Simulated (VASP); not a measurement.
```xyz
3
Lattice="1.8054 -3.1270 0.0000 1.8054 3.1270 0.0000 0.0000 0.0000 6.1302" Properties=species:S:1:pos:R:3 pbc="T T T"
Ti     0.0000     0.0000     0.0000
Se     1.8054     1.0424     1.5632
Se     1.8054    -1.0424     4.5670
```

The base run (VASP): PBE GGA, plane waves, VASP's PBE PAW potentials (set 64). Numerical set-up: 400 eV cut-off, 9×9×5 Γ-centred mesh, first-order Methfessel-Paxton smearing of 0.10 eV, potentials Ti_sv Se.

The k-point mesh is varied, both in its spacing (KSPACING) and in whether it is forced to be centred on Γ (KGAMMA), so the rows are not a series in spacing alone; ΔE counts from the most expensive setting. The base run took about 20 core-seconds. Costs are core time on shared hosts, one run each; read them as rough ratios.

Pressures at a finite cut-off, here 400 eV, hold a Pulay part, which wasn't tested here.

| setting | cost over the base run | electronic steps | ΔE (meV/atom) | pressure (GPa) |
|---|---|---|---|---|
| KGAMMA = .TRUE., KSPACING = 0.8, KPOINTS file removed | about 1/3 | 16 | 108.8 | -2.43 |
| KGAMMA = .TRUE., KSPACING = 0.5, KPOINTS file removed | about 1/2 | 16 | 13.4 | -3.38 |
| KGAMMA = .FALSE., KSPACING = 0.4, KPOINTS file removed | within a factor of 2 | 15 | -1.3 | -3.23 |
| base run | reference | 15 | -0.3 | -3.30 |
| KGAMMA = .TRUE., KSPACING = 0.2, KPOINTS file removed | within a factor of 2 | 15 | -0.5 | -3.23 |
| KGAMMA = .FALSE., KSPACING = 0.16, KPOINTS file removed | about 2 times | 15 | 0.0 | -3.20 |

Left out are runs that failed, have no time on record or changed the cell.

The compound is TiSe2 in the 1T layered structure. The cell was not relaxed at this level: it is stretched along all axes against the real crystal, which is why the pressures are negative.
